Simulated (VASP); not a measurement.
Here is the system:

```xyz
5
Lattice="-2.2904 2.2904 5.6572 2.2904 -2.2904 5.6572 2.2904 2.2904 -5.6572" Properties=species:S:1:pos:R:3 pbc="T T T"
Ba     0.0000     0.0000     0.0000
Al     0.0000     2.2904     2.8286
Al     2.2904     0.0000     2.8286
Al     0.0000     0.0000     4.3076
Al     0.0000     0.0000     7.0067
```

Method: PBE GGA with spin-orbit coupling, VASP's PBE PAW potentials (set 64) (plane waves; VASP). Numerical set-up: 400 eV cut-off, 9×9×9 Γ-centred mesh, Gaussian smearing of 0.050 eV, potentials Ba_sv Al.

Question: What does the run give for the energy per atom (σ→0)?

Answer: 
energy per atom (σ→0): -3.654 eV/atom

Total energies compare only between runs with the same potentials, cut-off and functional.

The compound is BaAl4 in the sg139 structure. It was relaxed first.
